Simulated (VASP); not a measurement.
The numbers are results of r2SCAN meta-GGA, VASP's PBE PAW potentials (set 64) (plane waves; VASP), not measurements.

Gaps are without spin-orbit coupling.

The volume per atom is 25.82 Å^3/atom, the band gap (over mesh and band path) comes out as 1.06 eV and the smallest direct gap (over mesh and band path) is 1.15 eV.

Question: Which relaxed crystal gives these values?
A) SiGe, P6_3mc (186)
B) KI, Fm-3m (225)
C) BaCd2P2, P-3m1 (164)
D) KF, Fm-3m (225)

Answer: C, BaCd2P2, P-3m1 (164)
